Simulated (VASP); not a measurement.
# Mo2SeS3 (P1) in VASP: relaxation of cell and atoms with PBEsol

Aim: the relaxation of cell and atoms of Mo2SeS3 with PBEsol.

All numbers are computed with VASP 6.6.1; they aren't measurements. Logs are shortened: lines on timing, memory, paths and dates and some standing lists are left out, and cuts for length are marked.

## Step 1: The cell of the first run

The typed cell holds 6 atoms: a = 3.018 Å, b = 3.014 Å, c = 12.296 Å, α = 89.62°, β = 89.88°, γ = 120.36°.

## Step 2: Relaxation of cell and atoms, PBEsol

INCAR reads:

```
SYSTEM = Mo2SeS3
ALGO = Normal
EDIFF = 1E-7
EDIFFG = -0.01
ENCUT = 500
GGA = PS
GGA_COMPAT = .FALSE.
IBRION = 2
ISIF = 3
ISMEAR = -1
LASPH = .TRUE.
LCHARG = .FALSE.
LREAL = .FALSE.
LWAVE = .FALSE.
NELM = 120
NELMIN = 4
NSW = 100
PREC = Accurate
SIGMA = 0.05
```

KPOINTS reads:

```
k-points
0
G
  6 6 2
  0 0 0
```

POSCAR reads:

```
Mo2SeS3
1.0
    3.0180125758     -0.0080990302      0.0033147415
   -1.5160202538      2.6045029694      0.0100453015
    0.0134683547      0.0549059344     12.2961872067
Mo Se S
2 1 3
Direct
    0.3268044431      0.6642956612      0.8485403394
    0.6951113618      0.3571951584      0.1502950482
   -0.0140519553     -0.0063892992      0.5014842260
    0.3493806164      0.6592081761      0.2757157101
    0.6615125467      0.3364439183      0.7218845329
   -0.0109436194     -0.0062071459      0.0005610710
```

Potentials or basis: VASP PAW PBE potentials, release 64 (Mo_sv, Se, S).

Launch:

```console
$ cat potpaw_PBE.64/Mo_sv/POTCAR potpaw_PBE.64/Se/POTCAR potpaw_PBE.64/S/POTCAR > POTCAR
$ mpirun -np 1 vasp_std > vasp.out
```

OUTCAR:

```text
SYSTEM = Mo2SeS3
   EDIFF = 1E-7
   EDIFFG = -0.01
   ENCUT = 500
   GGA = PS
   IBRION = 2
   ISIF = 3
   ISMEAR = -1
   LASPH = .TRUE.
   LREAL = .FALSE.
   NELM = 120
   NELMIN = 4
   NSW = 100
   PREC = Accurate

 ion  position               nearest neighbor table
   1  0.327  0.664  0.849-   5 2.33   5 2.33   5 2.34   6 2.54   6 2.55   6 2.56
   2  0.695  0.357  0.150-   4 2.29   4 2.31   4 2.37   6 2.47   6 2.53   6 2.61
   3  0.986  0.994  0.501-
   4  0.349  0.659  0.276-   2 2.29   2 2.31   2 2.37
   5  0.662  0.336  0.722-   1 2.33   1 2.33   1 2.34
   6  0.989  0.994  0.001-   2 2.47   2 2.53   1 2.54   1 2.55   1 2.56   2 2.61

  LATTYP: Found a triclinic cell.
 ALAT       =     2.9995787774
 B/A-ratio  =     1.0061496921
 C/A-ratio  =     4.0993479685
 COS(alpha) =     0.0021816319
 COS(beta)  =     0.0088674482
 COS(gamma) =     0.4984143459

  Lattice vectors:

 A1 = (  -1.5019923220,  -2.5964039392,  -0.0133600430)
 A2 = (  -3.0180125758,   0.0080990302,  -0.0033147415)
 A3 = (  -0.0134683547,  -0.0549059344, -12.2961872067)

Analysis of symmetry for initial positions (statically):
=====================================================================
 Subroutine PRICEL returns:
 Original cell was already a primitive cell.

 Routine SETGRP: Setting up the symmetry group for a
 triclinic supercell.

 Subroutine GETGRP returns: Found  1 space group operations
 (whereof  1 operations were pure point group operations)
 out of a pool of  2 trial point group operations.

The static configuration has the point symmetry C_1 .

Analysis of symmetry for dynamics (positions and initial velocities):
=====================================================================
 Subroutine PRICEL returns:
 Original cell was already a primitive cell.

 Routine SETGRP: Setting up the symmetry group for a
 triclinic supercell.

 Subroutine GETGRP returns: Found  1 space group operations
 (whereof  1 operations were pure point group operations)
 out of a pool of  2 trial point group operations.

The dynamic configuration has the point symmetry C_1 .

 Subroutine INISYM returns: Found  1 space group operations
 (whereof  1 operations are pure point group operations),
 and found     1 'primitive' translations

----------------------------------------------------------------------------------------
[... 121 lines left out ...]
     AMIX_MAG =   1.60;   BMIX_MAG =  1.00
  volume/ion in A,a.u.               =      16.08       108.54
  Fermi-wavevector in a.u.,A,eV,Ry     =   1.332191  2.517476 24.146712  1.774733
  Thomas-Fermi vector in A             =   2.461145
   LORBIT       =      0    0 simple, 1 ext, 2 COOP (PROOUT), +10 PAW based schemes
   GGA     = PS    functional components
   LHFCALC =     F    Hartree Fock is set to
   AEXX    =    0.0000 exact exchange contribution
   IVDW    =     0    specifies the selected vdW correction
   LEPSILON=     F    determine dielectric tensor
   LRPA    =     F    only Hartree local field effects (RPA)
 conjugate gradient relaxation of ions
 non-spin polarized calculation
  energy-cutoff  :      500.00
  volume of cell :       96.50
 maximum number of plane-waves:      2492
 NGX is ok and might be reduce to    24
   NGX = 11   NGY = 11   NGZ = 45

--------------------------------------- Ionic step        1  -------------------------------------------

 number of electron      51.9999996 magnetization

 Free energy of the ion-electron system (eV)
  ---------------------------------------------------
  ext. energy  EPLUGINS =         0.00000000
  ---------------------------------------------------
  free energy    TOTEN  =       -42.75057712 eV

  energy without entropy =      -42.71456767  energy(sigma->0) =      -42.73257240

------------------------ aborting loop because EDIFF is reached ----------------------------------------

  FORCE on cell =-STRESS in cart. coord.  units (eV):
  Direction    XX          YY          ZZ          XY          YZ          ZX
  --------------------------------------------------------------------------------------
  -------------------------------------------------------------------------------------
  Total        2.8154437      2.6581370      3.0398161      0.0893588      0.7361139     -0.3255546
  in kB       46.7443614     44.1326238     50.4695821      1.4836104     12.2215817     -5.4051312
  external PRESSURE =      47.1155224 kB  Pullay stress =       0.0000000 kB
[... 101 lines left out ...]
  FREE ENERGIE OF THE ION-ELECTRON SYSTEM (eV)
  ---------------------------------------------------
  free  energy   TOTEN  =       -42.7977822514 eV

  energy  without entropy=      -42.7601185531  energy(sigma->0) =      -42.77895040

[... ionic steps 4 to 34 ...]

--------------------------------------- Ionic step       35  -------------------------------------------

 number of electron      51.9999999 magnetization

------------------------ aborting loop because EDIFF is reached ----------------------------------------
[... 75 lines left out ...]
--------------------------------------- Ionic step       37  -------------------------------------------

 number of electron      51.9999999 magnetization

 Free energy of the ion-electron system (eV)
  ---------------------------------------------------
  ext. energy  EPLUGINS =         0.00000000
  ---------------------------------------------------
  free energy    TOTEN  =       -42.81512570 eV

  energy without entropy =      -42.78296051  energy(sigma->0) =      -42.79904310

 E-fermi :   8.3553     XC(G=0): -11.6433

 val. band max:        8.3385994994   @ k =  -0.3333   0.1667   0.5000
 cond. band min:       8.3844062997   @ k =   0.3333   0.5000   0.5000
 fundamental gap:      0.0458068003
 Fermi energy:         8.3553208528

 k-point     1 :       0.0000    0.0000    0.0000
  band No.  band energies     occupation
      1     -52.6326      2.00000
      2     -52.6299      2.00000
      3     -26.8901      2.00000
      4     -26.8603      2.00000
      5     -26.5389      2.00000
      6     -26.5365      2.00000
[... 805 lines left out ...]
     30      10.8059      0.00000
     31      11.0739      0.00000

 [... further k-points ...]

------------------------ aborting loop because EDIFF is reached ----------------------------------------

  FORCE on cell =-STRESS in cart. coord.  units (eV):
  Direction    XX          YY          ZZ          XY          YZ          ZX
  --------------------------------------------------------------------------------------
  -------------------------------------------------------------------------------------
  Total       -0.0113024     -0.0019656     -0.0142794      0.0009430     -0.0143479      0.0070288
  in kB       -0.1812410     -0.0315201     -0.2289794      0.0151211     -0.2300771      0.1127116
  external PRESSURE =      -0.1472468 kB  Pullay stress =       0.0000000 kB
[... 21 lines left out ...]
  FREE ENERGIE OF THE ION-ELECTRON SYSTEM (eV)
  ---------------------------------------------------
  free  energy   TOTEN  =       -42.8151257010 eV

  energy  without entropy=      -42.7829605079  energy(sigma->0) =      -42.79904310

 reached required accuracy - stopping structural energy minimisation
```

It took 43 min on 1 thread of Oxide Virtual Turin-like, shared host; peak memory 0.26 GiB.

What came out:

- Free energy: -42.8151 eV
- Relaxed volume: 16.65 Å³/atom
- Relaxed cell: a = 3.039 Å, b = 3.035 Å, c = 12.512 Å, α = 88.75°, β = 90.40°, γ = 119.99°
- Space group after relaxing (to 0.1 Å): C2/m (No. 12)
- Energy gained by relaxing: 10.8 meV/atom
- Ionic steps: 37
- Pressure after relaxing: 0.0 GPa
- Largest force after relaxing: 0.010 eV/Å
- Band gap on the k mesh: zero (bands 26 and 27 overlap by 1.12 eV)

Forces on the atoms (eV/Å):
```
Mo   0.004  0.003  0.002
Mo  -0.001 -0.003  0.003
Se   0.001 -0.001  0.002
S   -0.003  0.007  0.005
S    0.002 -0.004 -0.008
S   -0.004 -0.003 -0.003
```

Step by step:
| step | energy change (eV) | largest force (eV/Å) | pressure (GPa) | volume (Å³) |
| --- | --- | --- | --- | --- |
| 1 | 0.0000 | 0.7528 | 4.71 | 96.50 |
| 2 | 0.0617 | 1.0906 | -6.72 | 103.25 |
| 3 | -0.0472 | 0.3174 | -0.25 | 99.09 |
| 4 | -0.0570 | 0.1750 | -0.08 | 99.36 |
| 5 | -0.0570 | 0.1892 | -0.06 | 99.38 |
| 6 | -0.0589 | 0.0785 | -0.02 | 99.35 |
| 7 | -0.0589 | 0.0756 | -0.02 | 99.35 |
| 8 | -0.0597 | 0.0564 | -0.04 | 99.32 |
| 9 | -0.0599 | 0.0800 | -0.04 | 99.30 |
| 10 | -0.0607 | 0.0855 | 0.19 | 99.22 |
| 11 | -0.0611 | 0.0937 | 0.64 | 99.06 |
| 12 | -0.0613 | 0.0888 | 0.62 | 99.09 |
| 13 | -0.0619 | 0.0737 | 0.55 | 99.18 |
| 14 | -0.0621 | 0.0820 | 0.42 | 99.35 |
| 15 | -0.0622 | 0.0784 | 0.45 | 99.30 |
| 16 | -0.0625 | 0.0708 | 0.31 | 99.39 |
| 17 | -0.0630 | 0.0623 | -0.13 | 99.64 |
| 18 | -0.0631 | 0.0450 | -0.10 | 99.63 |
| 19 | -0.0633 | 0.0392 | 0.00 | 99.62 |
| 20 | -0.0634 | 0.0317 | 0.00 | 99.62 |
| 21 | -0.0635 | 0.0271 | -0.01 | 99.62 |
| 22 | -0.0636 | 0.0247 | 0.00 | 99.62 |
| 23 | -0.0637 | 0.0284 | 0.03 | 99.60 |
| 24 | -0.0636 | 0.0669 | 0.10 | 99.57 |
| 25 | -0.0637 | 0.0364 | 0.05 | 99.59 |
| 26 | -0.0638 | 0.0318 | 0.05 | 99.61 |
| 27 | -0.0639 | 0.0251 | 0.03 | 99.67 |
| 28 | -0.0641 | 0.0415 | 0.00 | 99.79 |
| 29 | -0.0642 | 0.0251 | -0.06 | 99.84 |
| 30 | -0.0642 | 0.0286 | -0.11 | 99.88 |
| 31 | -0.0643 | 0.0228 | 0.05 | 99.81 |
| 32 | -0.0643 | 0.0269 | 0.08 | 99.80 |
| 33 | -0.0644 | 0.0155 | 0.04 | 99.84 |
| 34 | -0.0645 | 0.0243 | -0.01 | 99.89 |
| 35 | -0.0645 | 0.0142 | 0.00 | 99.90 |
| 36 | -0.0645 | 0.0144 | 0.00 | 99.90 |
| 37 | -0.0645 | 0.0096 | -0.01 | 99.91 |

Final structure:
```
Mo Se S
1.0
     3.03856    0.00161   -0.01066
    -1.51801    2.62763    0.03355
    -0.04278    0.13164   12.51164
Mo Se S
2 1 3
Direct
  0.31366 0.64025 0.84970
  0.68771 0.36072 0.14980
  0.99982 0.00092 0.49956
  0.34902 0.67604 0.27456
  0.65350 0.32508 0.72498
  0.00410 0.00154 0.99989
```

Caveat: the k points lie up to 0.40 Å⁻¹ apart in the final cell, too coarse for converged energies and pressures of a metal; the PAW data sets were made with another functional, which shifts forces and pressure a little.

The gap in the log of VASP goes by the Fermi energy; the results here count the filled bands.